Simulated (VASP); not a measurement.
# BiB: what each functional gives, and what it costs, part 3 of 8

How does the gap of BiB depend on the functional? The cell is invented: it takes the structure of COD entry 9008835, BP (space group 216 there), with some of its atoms replaced by other elements, volume scaled by an estimate. It may not be a known or stable phase. LASPH is on for some levels and off for others; the table marks which.

VASP 6.6.1, plane waves and PAW; the level of theory is named at each step.

Still holding for the runs below: Spin-orbit coupling is off here; with elements this heavy it splits and shifts levels by tenths of an eV or more.

So far, least gap on mesh and path (eV): step 4 (bands, level PBE, k 4×4×4) 0.147; step 5 (bands, level LDA, k 4×4×4) 0.243. The relaxed cell has a = 5.523 Å (conventional setting).

**6. Bands with PBEsol, k 4×4×4**

This step: PBEsol; plane waves and PAW (Bi_d, B); invented cell (VASP 6.6.1).

PBEsol restores the gradient expansion of exchange and is tuned for the cells of solids.

INCAR

```
SYSTEM = BiB
PREC = Accurate
ENCUT = 420
EDIFF = 1E-06
NELM = 100
ISMEAR = 0
SIGMA = 0.02
LREAL = .FALSE.
ALGO = Normal
GGA = PS
NBANDS = 21
LORBIT = 11
LWAVE = .FALSE.
LCHARG = .FALSE.
KPAR = 4
```

POSCAR

```
BiB
1.0
    0.0000000000      2.7613761270      2.7613761270
    2.7613761270      0.0000000000      2.7613761270
    2.7613761270      2.7613761270      0.0000000000
Bi B
1 1
Direct
    0.2500000000      0.2500000000      0.2500000000
    0.0000000000      0.0000000000      0.0000000000
```

KPOINTS

```
Automatic mesh
0
Gamma
4 4 4
0 0 0
```

KPOINTS_OPT

```
Line mode
16
Line-mode
Reciprocal
  0.00000000   0.00000000   0.00000000 GAMMA
  0.50000000   0.00000000   0.50000000 X

  0.50000000   0.00000000   0.50000000 X
  0.50000000   0.25000000   0.75000000 W

  0.50000000   0.25000000   0.75000000 W
  0.37500000   0.37500000   0.75000000 K

  0.37500000   0.37500000   0.75000000 K
  0.00000000   0.00000000   0.00000000 GAMMA

  0.00000000   0.00000000   0.00000000 GAMMA
  0.50000000   0.50000000   0.50000000 L

  0.50000000   0.50000000   0.50000000 L
  0.62500000   0.25000000   0.62500000 U

  0.62500000   0.25000000   0.62500000 U
  0.50000000   0.25000000   0.75000000 W

  0.50000000   0.25000000   0.75000000 W
  0.50000000   0.50000000   0.50000000 L

  0.50000000   0.50000000   0.50000000 L
  0.37500000   0.37500000   0.75000000 K

  0.62500000   0.25000000   0.62500000 U
  0.50000000   0.00000000   0.50000000 X
```

PAW data sets: Bi_d and B (PBE family, release 64).

On the command line:

```console
$ mpirun -np 4 vasp_std
```

Numbers of over 12 decimals in the logs are rounded to 6 here.

The program printed:

```text
[banner, memory and clock lines left out]
running    4 mpi-ranks, on    1 nodes
[...]
[... a notice as in an earlier step ...]

 LDA part: xc-table for (Slater+PW92), standard interpolation
 POSCAR, INCAR and KPOINTS ok, starting setup
[...]
entering main loop
       N       E                     dE             d eps       ncg     rms          rms(c)
DAV:   1     0.141680735763E+03    0.14168E+03   -0.81479E+03   344   0.867E+02
DAV:   2     0.680607440904E+00   -0.14100E+03   -0.13392E+03   362   0.268E+02
DAV:   3    -0.993558920873E+01   -0.10616E+02   -0.10544E+02   394   0.732E+01
DAV:   4    -0.101713356734E+02   -0.23575E+00   -0.23560E+00   404   0.115E+01
[...]
DAV:  10    -0.952796445512E+01   -0.58317E-04   -0.18576E-04   399   0.833E-02    0.202E-02
DAV:  11    -0.952798080344E+01   -0.16348E-04   -0.29795E-05   414   0.490E-02    0.553E-03
DAV:  12    -0.952798084424E+01   -0.40802E-07   -0.14689E-06   380   0.734E-03
   1 F= -.95279808E+01 E0= -.95279808E+01  d E =-.122176E-10
 Start KPOINTS_OPT (optional k-point list driver)
k-point batch [1-8\160]
       N       E                     dE             ncg
DAV:   1     0.130363701220E+03   -0.72385E+03      336
DAV:   2    -0.104107608643E+04   -0.11714E+04      356
DAV:   3    -0.113477213521E+04   -0.93696E+02      366
DAV:   4    -0.113704867960E+04   -0.22765E+01      397
DAV:   5    -0.113712746862E+04   -0.78789E-01      430
DAV:   6    -0.113713147327E+04   -0.40046E-02      485
DAV:   7    -0.113713149295E+04   -0.19681E-04      435
DAV:   8    -0.113713149325E+04   -0.30604E-06      320
[...]
k-point batch [153-160\160]
       N       E                     dE             ncg
DAV:   1    -0.898452290658E+01   -0.46182E+04      341
DAV:   2    -0.117726564106E+04   -0.11683E+04      349
DAV:   3    -0.126642555772E+04   -0.89160E+02      415
DAV:   4    -0.126846851318E+04   -0.20430E+01      448
DAV:   5    -0.126852545813E+04   -0.56945E-01      425
DAV:   6    -0.126852972035E+04   -0.42622E-02      520
DAV:   7    -0.126852974066E+04   -0.20313E-04      420
DAV:   8    -0.126852974096E+04   -0.29532E-06      408
```

Run time: 9.2 s. Hardware: 4 MPI ranks of AMD EPYC 9R45, shared host; peak memory 0.51 GiB.

OUTCAR, selected parts (step 6):

```text
  Total       -0.8111892     -0.8111892     -0.8111892      0.0000000      0.0000000      0.0000000
  in kB      -30.8621409    -30.8621409    -30.8621409      0.0000000      0.0000000      0.0000000
  external PRESSURE =     -30.8621409 kB  Pullay stress =       0.0000000 kB

 POSITION                                       TOTAL-FORCE (eV/Angst)
 -----------------------------------------------------------------------------------
      1.38069      1.38069      1.38069         0.000000      0.000000      0.000000
      0.00000      0.00000      0.00000        -0.000000     -0.000000     -0.000000
 -----------------------------------------------------------------------------------
    total drift:                                0.000000      0.000000      0.000000

  FREE ENERGIE OF THE ION-ELECTRON SYSTEM (eV)
  ---------------------------------------------------
  free  energy   TOTEN  =        -9.5279808442 eV

  energy  without entropy=       -9.5279808442  energy(sigma->0) =       -9.52798084

[... 2 parts as in an earlier step ...]

[... 1 further part left out ...]
[key lines of the parts left out:]
E-fermi :   6.9325
```

The PAW data sets were made with PBE, which is usual practice but a small mismatch for other functionals. At this level the cell is under a tension of 3.1 GPa, so at these settings it is away from equilibrium.

The electronic bands at the labelled points (eV, zero at the valence-band top; v1 is the highest filled band, c1 the lowest empty one):

```
          point     v3     v2     v1    c1    c2    c3    c4
              Γ   0.00   0.00   0.00  0.17  2.71  2.71  2.71
0.47 of the way  -4.17  -2.08  -2.08  1.08  2.47  5.47  5.47
              X  -7.73  -3.43  -3.43  0.79  0.87  8.22  8.49
0.53 of the way  -7.57  -4.07  -3.85  2.00  2.06  6.88  7.11
              W  -7.41  -4.52  -4.12  3.25  3.82  4.92  5.91
0.47 of the way  -7.42  -4.69  -3.59  2.27  3.61  5.74  6.52
              K  -7.45  -4.81  -2.93  1.22  3.57  6.95  7.12
0.47 of the way  -5.35  -3.39  -1.12  1.85  4.11  4.26  4.45
              Γ   0.00   0.00   0.00  0.17  2.71  2.71  2.71
0.47 of the way  -4.37  -0.90  -0.90  0.71  3.74  3.74  4.47
              L  -7.62  -1.59  -1.59  0.31  4.07  4.07  5.89
0.47 of the way  -7.42  -3.58  -2.11  1.59  3.69  5.07  6.31
              U  -7.45  -4.81  -2.93  1.22  3.57  6.95  7.12
0.47 of the way  -7.43  -4.71  -3.47  2.06  3.60  5.91  6.64
              W  -7.41  -4.52  -4.12  3.25  3.82  4.92  5.91
0.47 of the way  -7.33  -4.14  -2.66  2.28  3.47  5.17  6.88
              L  -7.62  -1.59  -1.59  0.31  4.07  4.07  5.89
0.47 of the way  -7.42  -3.58  -2.11  1.59  3.69  5.07  6.31
              K  -7.45  -4.81  -2.93  1.22  3.57  6.95  7.12
      jump to U  -7.45  -4.81  -2.93  1.22  3.57  6.95  7.12
0.53 of the way  -7.66  -3.98  -3.32  0.92  1.70  7.72  8.05
              X  -7.73  -3.43  -3.43  0.79  0.87  8.22  8.49
```

Of the projections kept (Bi, B), the largest for each band there; the rest of the weight can lie on other orbitals:

```
point       v3       v2       v1       c1       c2       c3       c4
    Γ   B 0.53   B 0.53   B 0.53   B 0.63  Bi 0.80  Bi 0.80  Bi 0.80
    X   B 0.59  Bi 0.61  Bi 0.61  Bi 0.57  Bi 0.50   B 0.90   B 0.55
    W   B 0.63  Bi 0.69  Bi 0.60   B 0.73   B 0.72  Bi 0.66  Bi 0.99
    K   B 0.60  Bi 0.66  Bi 0.60  Bi 0.52   B 0.68  Bi 0.51  Bi 0.63
    Γ   B 0.53   B 0.53   B 0.53   B 0.63  Bi 0.80  Bi 0.80  Bi 0.80
    L  Bi 0.52  Bi 0.56  Bi 0.56   B 0.56  Bi 0.70  Bi 0.70   B 0.75
```

The electronic bands as a text plot (rows in eV, shown from -7.7 to 6.0 only):

```
    5.7 |              +   +      +    ++++  +    +     +
    5.1 |   +        ++    ++         +     +    ++ ++     +
    4.5 |                 ++++++           +       +  ++ ++
    4.0 |  +          +  +   +       ++++++++++   ++   +++ +++
    3.4 | +          ++++     +++   ++         ++++ +++   +
    2.8 |+          ++          ++++             + ++         +
    2.3 | +++++     +  +                             +
    1.7 | ++   +   +      ++++++            ++  +     +    ++  +
    1.1 |   ++  +++     ++      +   +      +  ++       + ++  ++++
    0.5 |+    ++++               + + ++++++             +       +
    0.0 |*                      **+*
   -0.6 |**                   ****  **
   -1.2 |  *                 *     *  **
   -1.7 | * *              **  **       ****           ****
   -2.3 |  * *            *   *     *      ***       *** * **
   -2.9 |     **        **                    **    * *   *  **
   -3.5 |   *   ****   *     * *     *      *   *  *           **
   -4.0 |          ****     * *                  **  *     *   *
   -4.6 |    *       ****  *                 ********       ***
   -5.2 |     *          **  *        *
   -5.7 |
   -6.3 |      *            *          *
   -6.9 |                  *            *
   -7.4 |       ***********              ************************
         Γ       X    W  K        Γ      L     U  W     L   K|U X
```

The gap is 0.17 eV, direct at Γ. Against PBE that is +0.02 eV; the cost is about the same.

**7. Bands with r2SCAN, k 4×4×4**

This step: r2SCAN; plane waves and PAW (Bi_d, B); invented cell (VASP 6.6.1).

r2SCAN adds the kinetic-energy density, costs more than a GGA and is run with LASPH.

Edit INCAR of step 6 so:

```diff
@@ -9,3 +9,4 @@
 ALGO = Normal
-GGA = PS
+METAGGA = R2SCAN
+LASPH = .TRUE.
 NBANDS = 21
```

POSCAR is that of step 6.

KPOINTS is that of step 6.

KPOINTS_OPT is that of step 6.

On the command line:

```console
$ mpirun -np 4 vasp_std
```

The program printed:

```text
[banner, memory and clock lines left out]
running    4 mpi-ranks, on    1 nodes
[...]
[... a notice as in an earlier step ...]

 LDA part: xc-table for (None), standard interpolation
 POSCAR, INCAR and KPOINTS ok, starting setup
[...]
entering main loop
       N       E                     dE             d eps       ncg     rms          rms(c)
DAV:   1     0.873942582972E+02    0.87394E+02   -0.83602E+03   344   0.889E+02
DAV:   2    -0.572056982089E+02   -0.14460E+03   -0.13740E+03   362   0.274E+02
DAV:   3    -0.682036102172E+02   -0.10998E+02   -0.10924E+02   394   0.755E+01
DAV:   4    -0.684668858133E+02   -0.26328E+00   -0.26311E+00   428   0.121E+01
[...]
DAV:  10    -0.640889235416E+02   -0.23197E-04   -0.34432E-04   421   0.213E-01    0.218E-02
DAV:  11    -0.640889242714E+02   -0.72979E-06   -0.28797E-05   454   0.606E-02    0.410E-03
DAV:  12    -0.640889235425E+02    0.72898E-06   -0.17361E-06   386   0.105E-02
   1 F= -.64088924E+02 E0= -.64088924E+02  d E =-.111757E-15
 Start KPOINTS_OPT (optional k-point list driver)
k-point batch [1-8\160]
       N       E                     dE             ncg
DAV:   1     0.108631299631E+03   -0.74558E+03      336
DAV:   2    -0.110392856660E+04   -0.12126E+04      351
DAV:   3    -0.120088982596E+04   -0.96961E+02      366
DAV:   4    -0.120331312759E+04   -0.24233E+01      426
DAV:   5    -0.120339333380E+04   -0.80206E-01      446
DAV:   6    -0.120339683476E+04   -0.35010E-02      468
DAV:   7    -0.120339686129E+04   -0.26525E-04      459
DAV:   8    -0.120339686172E+04   -0.42669E-06      340
[...]
k-point batch [153-160\160]
       N       E                     dE             ncg
DAV:   1    -0.358297477084E+02   -0.46450E+04      341
DAV:   2    -0.124689421685E+04   -0.12111E+04      349
DAV:   3    -0.133982143240E+04   -0.92927E+02      415
DAV:   4    -0.134202372247E+04   -0.22023E+01      448
DAV:   5    -0.134208360740E+04   -0.59885E-01      433
DAV:   6    -0.134208736405E+04   -0.37567E-02      504
DAV:   7    -0.134208738567E+04   -0.21622E-04      436
DAV:   8    -0.134208738596E+04   -0.29052E-06      408
```

Run time: 38 s. Hardware: 4 MPI ranks; peak memory 0.52 GiB; 2.5 min of CPU time.

From OUTCAR (step 7):

```text
  Total       -0.4426907     -0.4426907     -0.4426907      0.0000000     -0.0000000      0.0000000
  in kB      -16.8424120    -16.8424120    -16.8424120      0.0000000     -0.0000000      0.0000000
  external PRESSURE =     -16.8424120 kB  Pullay stress =       0.0000000 kB

  FREE ENERGIE OF THE ION-ELECTRON SYSTEM (eV)
  ---------------------------------------------------
  free  energy   TOTEN  =       -64.0889235425 eV

  energy  without entropy=      -64.0889235425  energy(sigma->0) =      -64.08892354

[... 3 parts as in an earlier step ...]

[... 1 further part left out ...]
[key lines of the parts left out:]
E-fermi :   7.0686
```

The electronic bands at the labelled points (eV, zero at the valence-band top; v1 is the highest filled band, c1 the lowest empty one):

```
          point     v3     v2     v1    c1    c2    c3    c4
              Γ   0.00   0.00   0.00  0.26  2.89  2.89  2.89
0.47 of the way  -4.41  -2.19  -2.19  1.30  2.74  5.84  5.84
              X  -8.27  -3.61  -3.61  1.00  1.13  8.93  9.13
0.53 of the way  -8.12  -4.24  -4.02  2.28  2.31  7.38  7.66
              W  -7.97  -4.68  -4.29  3.59  4.21  5.24  6.34
0.47 of the way  -7.97  -4.86  -3.75  2.54  3.97  6.15  6.99
              K  -7.98  -4.99  -3.09  1.46  3.92  7.43  7.62
0.47 of the way  -5.66  -3.53  -1.19  2.06  4.37  4.62  4.87
              Γ   0.00   0.00   0.00  0.26  2.89  2.89  2.89
0.47 of the way  -4.59  -0.96  -0.96  0.87  3.98  3.98  4.90
              L  -8.04  -1.69  -1.69  0.45  4.35  4.35  6.48
0.47 of the way  -7.86  -3.74  -2.24  1.81  4.04  5.41  6.84
              U  -7.98  -4.99  -3.09  1.46  3.92  7.43  7.62
0.47 of the way  -7.97  -4.89  -3.63  2.33  3.96  6.34  7.12
              W  -7.97  -4.68  -4.29  3.59  4.21  5.24  6.34
0.47 of the way  -7.79  -4.32  -2.80  2.53  3.80  5.57  7.38
              L  -8.04  -1.69  -1.69  0.45  4.35  4.35  6.48
0.47 of the way  -7.86  -3.74  -2.24  1.81  4.04  5.41  6.84
              K  -7.98  -4.99  -3.09  1.46  3.92  7.43  7.62
      jump to U  -7.98  -4.99  -3.09  1.46  3.92  7.43  7.62
0.53 of the way  -8.21  -4.16  -3.50  1.15  1.95  8.33  8.64
              X  -8.27  -3.61  -3.61  1.00  1.13  8.93  9.13
```

Of the projections kept (Bi, B), the largest for each band there; the rest of the weight can lie on other orbitals:

```
point       v3       v2       v1       c1       c2       c3       c4
    Γ   B 0.52   B 0.52   B 0.52   B 0.63  Bi 0.80  Bi 0.80  Bi 0.80
    X   B 0.60  Bi 0.61  Bi 0.61  Bi 0.59  Bi 0.51   B 0.89   B 0.54
    W   B 0.63  Bi 0.69  Bi 0.61   B 0.72   B 0.70  Bi 0.67  Bi 0.99
    K   B 0.60  Bi 0.66  Bi 0.60  Bi 0.53   B 0.66  Bi 0.52  Bi 0.63
    Γ   B 0.52   B 0.52   B 0.52   B 0.63  Bi 0.80  Bi 0.80  Bi 0.80
    L  Bi 0.52  Bi 0.57  Bi 0.57   B 0.55  Bi 0.70  Bi 0.70   B 0.73
```

The electronic bands as a text plot (rows in eV, shown from -8.0 to 6.3 only):

```
    6.0 |              +   +           +     +             +
    5.4 |   +        ++    ++         +     +    ++++++
    4.8 |                 ++++++           +           + ++
    4.2 |  +          ++++   ++      ++++++++++++++++  +++++++
    3.6 | +          ++       +++   ++            +  ++
    3.0 |+  +       +           ++++             + ++         +
    2.4 | ++ ++        +    +                   +    +
    1.8 | ++   +   +    ++++ +++            +++       +   ++++ +
    1.2 |   +++ +++             +   ++     +   +       + +    +++
    0.6 |+     ++                + +  +++++             +
    0.0 |*                      **+*
   -0.6 |**                   ** *  **
   -1.2 |  *                 *  *  *  **
   -1.8 | * *               *  *        ****           ****
   -2.4 |  * *            **  * *   *       **       *** * *
   -2.9 |     **        **                 *  **          * **
   -3.5 |   *   ***    *     * *            *   *  ** *       ***
   -4.1 |          ****     * *      *           **  *     *   *
   -4.7 |           *****  *                 ********       ***
   -5.3 |    *           **           *
   -5.9 |     *              *
   -6.5 |                   *          *
   -7.1 |      *           *            *
   -7.7 |       *    ******              * ************* *****
         Γ       X    W  K        Γ      L     U  W     L   K|U X
```

The gap is 0.26 eV, direct at Γ. Against PBE that is +0.11 eV; this run took 4.1 times the core time.

(Part 3 of 8 ends here.)

[Lines on the potential files, build, host, timing and source positions are cut from VASP's logs without a mark.]

[Logs are printed without paths, hosts, clocks, repeated set-up lines and the standing remarks that a program may print on its own settings, such as how far it seeks lower states.]

[Hosts, paths, dates, database ids (printed as entryN), source tags and the programs' standing remarks are cut or masked in the printed files.]

[A measured line is paired with the nearest computed mode of its activity, which favours agreement.]

[In band tables of VASP the shares of atoms and orbitals are scaled to a sum of 1 inside the atoms' spheres.]
